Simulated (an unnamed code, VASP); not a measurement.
# Zr2CO2 (Zr2CO2 MXene, 4 layers) in two plane-wave programs, part 2 of 2

Wanted: the spread between two codes on one cell, functional and k mesh. The cell is taken from a series of runs on this material, whose earlier steps may have relaxed, scaled, displaced or heated it; both programs get it as it stands.

VASP 6.6.1 and the unnamed code.

So far: The structure; VASP: single point, PBE with D3(BJ).

### 3. The unnamed code: single point, PBE with D3(BJ)

Level of this step: the unnamed code beside VASP: Kohn-Sham DFT, plane waves, PBE with D3(BJ) (unnamed code).

The unnamed code runs on its default PAW (the set named soft_2) files.

The same cell, functional, mesh and smearing now go to the unnamed code, which takes its cutoff from its data sets.

input.yaml reads:

```yaml
crystal:
  lattice:
    - [6.7524, 0.0, 0.0]
    - [-3.3762, 5.84775, 0.0]
    - [0.0, 0.0, 40.78]
  atoms:
    - { symbol: C, position: [0.00404, 0.00017, 0.22835] }
    - { symbol: Zr, position: [0.16704, 0.33497, 0.26193] }
    - { symbol: Zr, position: [0.33202, 0.1635, 0.19448] }
    - { symbol: O, position: [0.33551, 0.16654, 0.28419] }
    - { symbol: O, position: [0.16881, 0.33586, 0.17151] }
    - { symbol: C, position: [0.00351, 0.50165, 0.2282] }
    - { symbol: Zr, position: [0.16715, 0.83519, 0.26144] }
    - { symbol: Zr, position: [0.33121, 0.66489, 0.19415] }
    - { symbol: O, position: [0.33593, 0.66698, 0.28433] }
    - { symbol: O, position: [0.16337, 0.83428, 0.17136] }
    - { symbol: C, position: [0.49751, 0.99558, 0.2283] }
    - { symbol: Zr, position: [0.6677, 0.33459, 0.26154] }
    - { symbol: Zr, position: [0.83174, 0.16714, 0.19407] }
    - { symbol: O, position: [0.83438, 0.1682, 0.28441] }
    - { symbol: O, position: [0.66602, 0.33446, 0.17153] }
    - { symbol: C, position: [0.49717, 0.49893, 0.22794] }
    - { symbol: Zr, position: [0.66697, 0.83423, 0.26152] }
    - { symbol: Zr, position: [0.83586, 0.66864, 0.19466] }
    - { symbol: O, position: [0.83563, 0.66683, 0.28463] }
    - { symbol: O, position: [0.66606, 0.83417, 0.17211] }
    - { symbol: C, position: [0.24932, 0.50106, 0.41044] }
    - { symbol: Zr, position: [0.41655, 0.83209, 0.44427] }
    - { symbol: Zr, position: [0.58832, 0.66875, 0.37657] }
    - { symbol: O, position: [0.5811, 0.66528, 0.46665] }
    - { symbol: O, position: [0.41821, 0.83432, 0.35418] }
    - { symbol: C, position: [0.25245, 0.00316, 0.41034] }
    - { symbol: Zr, position: [0.4182, 0.33495, 0.44432] }
    - { symbol: Zr, position: [0.58239, 0.1667, 0.37668] }
    - { symbol: O, position: [0.58379, 0.16827, 0.4668] }
    - { symbol: O, position: [0.41543, 0.33149, 0.35355] }
    - { symbol: C, position: [0.7511, 0.50124, 0.41046] }
    - { symbol: Zr, position: [0.91522, 0.83117, 0.44395] }
    - { symbol: Zr, position: [0.08564, 0.66572, 0.37638] }
    - { symbol: O, position: [0.08473, 0.66965, 0.46664] }
    - { symbol: O, position: [0.91523, 0.83266, 0.35389] }
    - { symbol: C, position: [0.74965, 0.00014, 0.4104] }
    - { symbol: Zr, position: [0.91684, 0.33411, 0.44408] }
    - { symbol: Zr, position: [0.08301, 0.16771, 0.37694] }
    - { symbol: O, position: [0.08546, 0.16831, 0.46707] }
    - { symbol: O, position: [0.91487, 0.32846, 0.35393] }
    - { symbol: C, position: [0.99981, 0.00213, 0.59003] }
    - { symbol: Zr, position: [0.16633, 0.33536, 0.62304] }
    - { symbol: Zr, position: [0.33231, 0.16612, 0.55683] }
    - { symbol: O, position: [0.3352, 0.16705, 0.64627] }
    - { symbol: O, position: [0.16737, 0.33307, 0.53344] }
    - { symbol: C, position: [0.99978, 0.5004, 0.58992] }
    - { symbol: Zr, position: [0.16479, 0.8338, 0.62335] }
    - { symbol: Zr, position: [0.33586, 0.66663, 0.55621] }
    - { symbol: O, position: [0.33681, 0.66889, 0.64645] }
    - { symbol: O, position: [0.16558, 0.83403, 0.53344] }
    - { symbol: C, position: [0.50258, 0.00105, 0.58997] }
    - { symbol: Zr, position: [0.66503, 0.33369, 0.62305] }
    - { symbol: Zr, position: [0.83208, 0.16468, 0.5566] }
    - { symbol: O, position: [0.83558, 0.16935, 0.64616] }
    - { symbol: O, position: [0.66712, 0.33436, 0.53345] }
    - { symbol: C, position: [0.50152, 0.50295, 0.5899] }
    - { symbol: Zr, position: [0.66344, 0.82998, 0.62355] }
    - { symbol: Zr, position: [0.83071, 0.66557, 0.5564] }
    - { symbol: O, position: [0.83484, 0.66636, 0.64631] }
    - { symbol: O, position: [0.66822, 0.83158, 0.53343] }
    - { symbol: C, position: [0.25078, 0.50289, 0.77226] }
    - { symbol: Zr, position: [0.41546, 0.83206, 0.80531] }
    - { symbol: Zr, position: [0.58608, 0.67063, 0.73857] }
    - { symbol: O, position: [0.58357, 0.66522, 0.82844] }
    - { symbol: O, position: [0.41499, 0.83403, 0.71563] }
    - { symbol: C, position: [0.25056, 0.99811, 0.77171] }
    - { symbol: Zr, position: [0.41658, 0.33207, 0.80581] }
    - { symbol: Zr, position: [0.58358, 0.16752, 0.73901] }
    - { symbol: O, position: [0.5868, 0.16827, 0.82777] }
    - { symbol: O, position: [0.41578, 0.33007, 0.71549] }
    - { symbol: C, position: [0.75117, 0.50191, 0.77208] }
    - { symbol: Zr, position: [0.91608, 0.8362, 0.80525] }
    - { symbol: Zr, position: [0.0819, 0.66617, 0.73818] }
    - { symbol: O, position: [0.08219, 0.66602, 0.82803] }
    - { symbol: O, position: [0.91543, 0.83157, 0.71491] }
    - { symbol: C, position: [0.75245, 0.99967, 0.77168] }
    - { symbol: Zr, position: [0.91781, 0.33435, 0.80599] }
    - { symbol: Zr, position: [0.08633, 0.16926, 0.73823] }
    - { symbol: O, position: [0.08647, 0.16944, 0.82837] }
    - { symbol: O, position: [0.91664, 0.33308, 0.71548] }
kpoints:
  mp_grid: { grid: [3, 3, 1] }
hamiltonian:
  xc: pbe
  dispersion: d3bj
scf:
  occupations: { method: fermi_dirac, width: 0.025 }
output:
  forces: true
```

On the command line:

```sh
dft run input.yaml --threads 8 --pin off --max-ram 15872MiB --backend cpu --events-out ev --progress --plain --runs-dir out
```

Numbers of over 12 decimals in the logs are rounded to 6 here.

Output:

```text
Engine: dft, x86_64-unknown-linux-gnu
Pseudopotentials: kind: paw
Pseudopotential: C, paw, valence charge 4, recommended cutoff 420 eV (normal), C.paw
Pseudopotential: Zr, paw, valence charge 12, recommended cutoff 420 eV (normal), Zr.paw
Pseudopotential: O, paw, valence charge 6, recommended cutoff 420 eV (normal), O.paw
Functional definition: PBE
  parameter kappa = 0.804
  parameter beta = 0.066725
  exchange = pbe_x(kappa = kappa, mu = beta*pi^2/3)
  correlation = pbe_c(beta = beta)
Crystal: 80 atoms, lattice volume = 1610.253 Å³
Basis set: ecut = 420 eV, 31517 PW (Γ), exchange–correlation on 96×96×576 points (8 copies of the dense FFT grid, shifted against one another)
Bands: 400, of which v1, the nominal top of the filled ones, is band 320 counted from 1 (319 counted from 0)
Symmetry: 1 space group operations
Space group: P1 (ITA 1), of the structure as read, at distance tolerance 1.2e-4 Å
k-points: 5 of 9 (time reversal used)
Non-local potential: C, projectors of the file, l = 0: 2, l = 1: 2, l = 2: 1
Non-local potential: Zr, projectors of the file, l = 0: 3, l = 1: 2, l = 2: 2, l = 3: 2
Non-local potential: O, projectors of the file, l = 0: 2, l = 1: 2, l = 2: 1
PAW form: soft (Blöchl's): semilocal exchange-correlation on the pseudo side does not see the compensation charge
PAW one-centre angular grid: C, 110 points (default); XC on 64 Gauss nodes
PAW one-centre angular grid: Zr, 590 points (default); XC on 64 Gauss nodes
PAW one-centre angular grid: O, 110 points (default); XC on 64 Gauss nodes
Initial density: superposition of atomic densities (neutral atoms: chi_scale 0, normalization atom), corrected by the library's trained network
Initial wavefunctions: pseudopotential atomic-orbital guess
Functional: x = pbe(κ = 0.804, μ = 0.219515), c = pbe(β = 0.066725)
SCF iter   1: F=—  HF=-156170.968302 eV  |F-HF|=—  |Δ(HF+E_count)|=         —  Δρ=4.84e-3  dr2=5.24e-1  ethr=1.77e-3  ⟨swp⟩=5.4  Hψ=7449  notcnv=0  defer=225
preconditioner: auto → Resta (q_TF=auto, 2.339 Å⁻¹)  ε∞=4.9  [insulator: Δε(μ)=1.081 eV  Ē_g=9.193 eV  σ=0.025 eV  W_gap=1.00  n_scr=384 (ndim 8)  ℏωp=18.1 eV  f_vac=0.321  D(μ)=0.00/eV (n_scr^D=0)  ε∞_Penn≈4.9  vacuum switching on, ρ_ref=6.1e-3 e/Å³]
SCF iter   2: F=—  HF=-156170.898738 eV  |F-HF|=—  |Δ(HF+E_count)|=   6.96e-2  Δρ=2.02e-3  dr2=5.39e-2  ethr=8.19e-5  ⟨swp⟩=2.0  Hψ=3156  notcnv=0  defer=344
SCF iter   3: F=—  HF=-156170.894425 eV  |F-HF|=—  |Δ(HF+E_count)|=   4.31e-3  Δρ=1.03e-3  dr2=1.74e-2  ethr=8.42e-6  ⟨swp⟩=2.0  Hψ=2456  notcnv=0  defer=199
automatic band count: iteration 3 solves 371 bands in place of 400: the levels show a gap, and the empty bands left out lie too high to hold charge; the band table lists the bands solved (type scf.n_extra_bands for more)
SCF iter   4: F=—  HF=-156170.895640 eV  |F-HF|=—  |Δ(HF+E_count)|=   1.21e-3  Δρ=5.20e-4  dr2=7.07e-3  ethr=2.72e-6  ⟨swp⟩=2.2  Hψ=2615  notcnv=0  defer=199
SCF iter   5: F=—  HF=-156170.894850 eV  |F-HF|=—  |Δ(HF+E_count)|=   7.90e-4  Δρ=1.55e-4  dr2=4.85e-4  ethr=1.10e-6  ⟨swp⟩=2.2  Hψ=2617  notcnv=0  defer=199
SCF iter   6: F=—  HF=-156170.894924 eV  |F-HF|=—  |Δ(HF+E_count)|=   7.39e-5  Δρ=7.87e-5  dr2=1.99e-4  ethr=7.58e-8  ⟨swp⟩=3.0  Hψ=2545  notcnv=0  defer=199
SCF iter   7: F=—  HF=-156170.894905 eV  |F-HF|=—  |Δ(HF+E_count)|=   1.93e-5  Δρ=4.15e-5  dr2=3.63e-5  ethr=3.10e-8  ⟨swp⟩=2.0  Hψ=2616  notcnv=0  defer=199
SCF iter   8: F=—  HF=-156170.895119 eV  |F-HF|=—  |Δ(HF+E_count)|=   2.14e-4  Δρ=1.78e-5  dr2=6.89e-6  ethr=5.68e-9  ⟨swp⟩=2.0  Hψ=2667  notcnv=0  defer=199
SCF iter   9: F=—  HF=-156170.895119 eV  |F-HF|=—  |Δ(HF+E_count)|=   1.63e-7  Δρ=8.95e-6  dr2=2.00e-6  ethr=1.08e-9  ⟨swp⟩=2.8  Hψ=2812  notcnv=0  defer=199
SCF iter  10: F=—  HF=-156170.895118 eV  |F-HF|=—  |Δ(HF+E_count)|=   2.48e-7  Δρ=3.09e-6  dr2=2.59e-7  ethr=3.13e-10  ⟨swp⟩=2.0  Hψ=2494  notcnv=0  defer=199
SCF iter  11: F=—  HF=-156170.895118 eV  |F-HF|=—  |Δ(HF+E_count)|=   8.91e-9  Δρ=2.85e-6  dr2=2.11e-7  ethr=1.56e-11  ⟨swp⟩=4.4  Hψ=6043  notcnv=0
SCF iter  12: F=-156170.895118 eV  HF=-156170.895118 eV  |F-HF|=7.86e-10  |Δ(HF+E_count)|=   2.67e-8  Δρ=7.21e-7  dr2=1.23e-8  ethr=1.56e-11  ⟨swp⟩=2.0  Hψ=5430  notcnv=0
SCF 1 converged in 12 iterations: F = -156170.895118 eV  dr2 = 1.23e-8
  greatest PAW one-centre occupation: 0.995 electrons in one spin orbital (limit 2), on the Zr atom at site 76 (counted from 0), in its partial waves of l = 0
SCF converged after 12 iterations
Free energy (F): -156170.895118 eV
Harris-Foulkes:  -156170.895118 eV  (|F-HF|=7.86e-10)
Internal energy: -156170.895118 eV  (E = F + TS)
E sigma→0 (E₀):  -156170.895118 eV
Entropy (-TS):   -0.000000 eV (-0.000 meV/atom)
Fermi energy:    6.446846 eV
--- Per-component energies (eV) ---
  E_band       = -6789.492944
  E_kinetic    = 17628.435955
  E_local      = -553648.141504  (includes V_loc(G=0)·N_el)
  E_nonlocal   = 4404.382158
  E_hartree    = 269341.400436
  E_xc         = -8330.077416
  E_vxc        = -10107.732884  (∫ρ·V_xc dr)
  E_paw        = -101118.877201  (= ΣΔE_a)
  E_vpaw       = -3749.314184  (= ΣTr[D̂ρ^β])
  E_aug_tail   = 0.078451  (compensation charges beyond the density's cutoff)
  E_ewald      = 215571.259965
  E_disp       = -19.355963  (pairwise vdW)
  E_smearing   = -0.000000  (= −TS)
  E_closure    = -0.000000  (closes the sum)
  Σ components = -156170.895118   (vs F -156170.895118, Δ=0.00e0)
--- Forces (eV/Å), atoms counted from 1 ---
  atom   1  C     -0.24936022    -0.04313442    -0.20906247
  atom   2  Zr     0.16455858     0.01516363     0.66074610
  atom   3  Zr    -0.10587482     0.37246245    -0.62274186
  atom   4  O     -0.04566468     0.01747681    -0.54114241
  atom   5  O     -0.13312269    -0.22565221     0.55604491
  atom   6  C     -0.23526108    -0.14391900    -0.20165669
  atom   7  Zr     0.10214586    -0.05252951     0.94163634
  atom   8  Zr     0.19807787    -0.04468953    -0.47025729
  atom   9  O     -0.03622676    -0.06344436    -0.53540032
  atom  10  O      0.16156504    -0.06452550     0.54070713
  atom  11  C      0.10598340     0.37009191    -0.27672572
  atom  12  Zr    -0.07608209     0.02672574     0.86058114
  atom  13  Zr     0.07551557     0.03058956    -0.56164391
  atom  14  O     -0.02972194    -0.11239503    -0.67584363
  atom  15  O      0.19120395    -0.11351454     0.64629359
  atom  16  C      0.22538970     0.09190972     0.05886216
  atom  17  Zr    -0.01284696    -0.11638421     0.83647760
  atom  18  Zr    -0.27476872    -0.14573121    -0.67997144
  atom  19  O     -0.11909230    -0.11512731    -0.74438125
  atom  20  O      0.09825672     0.07396270     0.39211318
  atom  21  C     -0.01153404    -0.03004600    -0.06098233
  atom  22  Zr    -0.12938472     0.22407945     0.42191537
  atom  23  Zr    -0.20235600    -0.16183841    -0.65518272
  atom  24  O      0.08312907     0.01700626    -0.50714183
[...]
atom  73  Zr     0.06236100     0.02508178    -0.85648398
  atom  74  O      0.07570628     0.07013292    -0.42343382
  atom  75  O      0.00923912     0.18951464     0.87148306
  atom  76  C     -0.07739309    -0.04236111     0.17631318
  atom  77  Zr     0.00829382     0.22501386     0.49040438
  atom  78  Zr    -0.05680240    -0.05236265    -0.93648675
  atom  79  O     -0.08150658    -0.12938506    -0.50503510
  atom  80  O      0.06071525     0.07742438     0.77888154
  max |Σ_I F_I| component: 6.96e-6 eV/Å
```

Elapsed: 67 s, on 8 threads of Intel Xeon Platinum 8259CL at 2.50GHz (Skylake/Cascade Lake), shared host; peak memory 12 GiB.

### 4. Differences

Known differences besides the potentials themselves: the cutoff is 420 eV in the unnamed code and 520 eV in VASP (PREC = Accurate, projectors in real space). Total energies have different zeros and are not compared.

Compared:

| quantity | unnamed code | VASP | difference |
| --- | --- | --- | --- |
| gap on the k mesh (eV) | 0.862 | 0.860 | +0.002 |

Forces on 10 of the 80 atoms, those with the largest forces and the largest differences (eV/Å; atoms numbered as in POSCAR):

| atom | unnamed code x, y, z | VASP x, y, z |
| --- | --- | --- |
| Zr33 | -0.189, -0.208, 1.139 | -0.187, -0.208, 1.137 |
| Zr34 | -0.020, -0.159, -1.223 | -0.018, -0.159, -1.220 |
| Zr36 | -0.439, -0.046, -0.901 | -0.442, -0.045, -0.901 |
| Zr37 | 0.319, -0.138, 1.182 | 0.321, -0.138, 1.179 |
| Zr39 | 0.089, 0.444, 0.998 | 0.092, 0.448, 0.996 |
| Zr40 | 0.391, -0.010, -0.986 | 0.394, -0.010, -0.984 |
| Zr44 | -0.046, -0.019, -1.180 | -0.044, -0.019, -1.179 |
| O64 | -0.023, 0.368, 0.585 | -0.023, 0.372, 0.560 |
| O65 | -0.098, -0.043, -0.781 | -0.100, -0.046, -0.755 |
| O71 | -0.092, -0.022, -0.740 | -0.093, -0.023, -0.714 |

The forces differ by 7.7 meV/Å r.m.s., which is 1.9 % of the r.m.s. force of 0.400 eV/Å (both taken over all components). A gap on the mesh is an upper bound, since the band edges may lie between its points. Where the cell holds vacuum, a pressure given here is an average over it and none of the material.

### 5. Summary of results

| Property | Result |
| --- | --- |
| r.m.s. force difference (single point, PBE with D3(BJ)) | 1.9 % of the r.m.s. force |

**Reading.** The r.m.s. force difference is 1.9 % of the r.m.s. force (single point, PBE with D3(BJ)), within the 3 % picked in this series as the mark of a large difference. How closely two codes agree says nothing of how well the functional describes the real material.

[Lines on the potential files, build, host, timing and source positions are cut from VASP's logs without a mark.]

[Logs are printed without paths, hosts, clocks, repeated set-up lines and the standing remarks that a program may print on its own settings, such as how far it seeks lower states.]

[Hosts, paths, dates, database ids (printed as entryN), source tags and the programs' standing remarks are cut or masked in the printed files.]

[VASP runs that did not converge can be left out without a line of their own.]
